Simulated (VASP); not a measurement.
VASP input:

KPOINTS:
```
Automatic mesh
0
Gamma
8 8 7
0 0 0
```

**POSCAR**
```
ZrB2
1
    1.5850000000    -2.7453010000     0.0000000000
    1.5850000000     2.7453010000     0.0000000000
    0.0000000000     0.0000000000     3.5300000000
Zr B
1 2
Direct
  0.0000000000   0.0000000000   0.0000000000
  0.3333330000   0.6666670000   0.5000000000
  0.6666670000   0.3333330000   0.5000000000
```

### INCAR
```
SYSTEM = ZrB2
PREC = Accurate
ENCUT = 520
EDIFF = 1E-6
NELM = 60
ALGO = Normal
LREAL = .FALSE.
LASPH = .TRUE.
ISMEAR = 1
SIGMA = 0.1
GGA = PE
LMAXMIX = 4
LWAVE = .FALSE.
LCHARG = .FALSE.
ISIF = 2
```

POTCAR, in this order: B Zr_sv (PBE.64 set). Program: vasp_std.

Question: What happens when VASP runs on this input?

Answer: There is a fault: POTCAR lists the elements in another order than POSCAR. The run ends without an error. Against the sound run, the pressure goes up by 325.62 GPa.

**standard output**
```
 POSCAR found type information on POSCAR ZrB
 POSCAR found :  2 types and       3 ions
 Reading from existing POTCAR
 Reading from existing POTCAR
 WARNING: type information on POSCAR and POTCAR are incompatible
 POTCAR overwrites the type information in POSCAR
 typ   1 type information:  Zr B
 WARNING: type information on POSCAR and POTCAR are incompatible
 POTCAR overwrites the type information in POSCAR
 typ   2 type information:  B  Zr
 LDA part: xc-table for (Slater+PW92), standard interpolation

 -----------------------------------------------------------------------------
|                                                                             |
|           W    W    AA    RRRRR   N    N  II  N    N   GGGG   !!!           |
|           W    W   A  A   R    R  NN   N  II  NN   N  G    G  !!!           |
|           W    W  A    A  R    R  N N  N  II  N N  N  G       !!!           |
|           W WW W  AAAAAA  RRRRR   N  N N  II  N  N N  G  GGG   !            |
|           WW  WW  A    A  R   R   N   NN  II  N   NN  G    G                |
|           W    W  A    A  R    R  N    N  II  N    N   GGGG   !!!           |
|                                                                             |
|     The distance between some ions is very small. Please check the          |
|     nearest-neighbor list in the OUTCAR file.                               |
|     I HOPE YOU KNOW WHAT YOU ARE DOING!                                     |
|                                                                             |
 -----------------------------------------------------------------------------

 POSCAR, INCAR and KPOINTS ok, starting setup
 WAVECAR not read
 entering main loop
       N       E                     dE             d eps       ncg     rms          rms(c)
DAV:   1     0.311836072365E+03    0.31184E+03   -0.16156E+04  1360   0.167E+03
DAV:   2     0.208241588998E+02   -0.29101E+03   -0.28801E+03  1589   0.491E+02
DAV:   3     0.151104737493E+01   -0.19313E+02   -0.18965E+02  2308   0.107E+02
DAV:   4     0.110046008280E+01   -0.41059E+00   -0.40932E+00  1606   0.139E+01
DAV:   5     0.108669847294E+01   -0.13762E-01   -0.13751E-01  1970   0.182E+00    0.135E+02
DAV:   6     0.185379841708E+01    0.76710E+00   -0.29718E+00  1695   0.102E+01    0.820E+01
DAV:   7     0.184049368617E+01   -0.13305E-01   -0.16212E+00  2241   0.798E+00    0.338E+00
DAV:   8     0.189191252162E+01    0.51419E-01   -0.24624E-01  1508   0.302E+00    0.749E-01
DAV:   9     0.189547019283E+01    0.35577E-02   -0.31232E-02  1884   0.150E+00    0.306E-01
DAV:  10     0.189558938575E+01    0.11919E-03   -0.20649E-03  1723   0.351E-01    0.491E-02
DAV:  11     0.189559848408E+01    0.90983E-05   -0.52623E-05  1738   0.687E-02    0.367E-02
DAV:  12     0.189560080391E+01    0.23198E-05   -0.41558E-06  1664   0.178E-02    0.319E-03
DAV:  13     0.189560114325E+01    0.33933E-06   -0.22580E-07   748   0.468E-03
   1 F= 0.18956011E+01 E0= 0.18953626E+01  d E =0.715697E-03
```

**OUTCAR**
```
------------------------ aborting loop because EDIFF is reached ----------------------------------------
  FORCE on cell =-STRESS in cart. coord.  units (eV):
  Direction    XX          YY          ZZ          XY          YZ          ZX
  --------------------------------------------------------------------------------------
  Total       91.9370194     91.9370508      4.0699307      0.0000000      0.0000000      0.0000000
  in kB     4794.8725302   4794.8741720    212.2626906      0.0000000      0.0000000      0.0000000
  external PRESSURE =    3267.3364642 kB  Pullay stress =       0.0000000 kB
  volume of cell :       30.72
      direct lattice vectors                 reciprocal lattice vectors
     1.585000000 -2.745301000  0.000000000     0.315457413 -0.182129391  0.000000000
     1.585000000  2.745301000  0.000000000     0.315457413  0.182129391  0.000000000
     0.000000000  0.000000000  3.530000000     0.000000000  0.000000000  0.283286119
 POSITION                                       TOTAL-FORCE (eV/Angst)
 -----------------------------------------------------------------------------------
      0.00000      0.00000      0.00000         0.000000     -0.000000      0.000000
      1.58500      0.91510      1.76500        -0.000000      0.000000      0.000000
      1.58500     -0.91510      1.76500         0.000000     -0.000000      0.000000
 -----------------------------------------------------------------------------------
    total drift:                                0.000000     -0.000000      0.000000
  FREE ENERGIE OF THE ION-ELECTRON SYSTEM (eV)
  ---------------------------------------------------
  free  energy   TOTEN  =         1.8956011432 eV

  energy  without entropy=        1.8948854465  energy(sigma->0) =        1.89536258
```
(Selected blocks of OUTCAR.)

To mend it, use POTCAR Zr_sv B of the PBE.64 set.

The mended run (PBE GGA, plane waves, VASP's PBE PAW potentials (set 64)) converges, and its OSZICAR ends with
```
   1 F= -.24976127E+02 E0= -.24975978E+02  d E =-.448288E-03
```

The compound is ZrB2 in the AlB2 type structure. The cell was not relaxed at this level. With the POTCAR in the wrong order, VASP puts B on the Zr site and Zr on both B sites, which gives 27 valence electrons in place of 18.
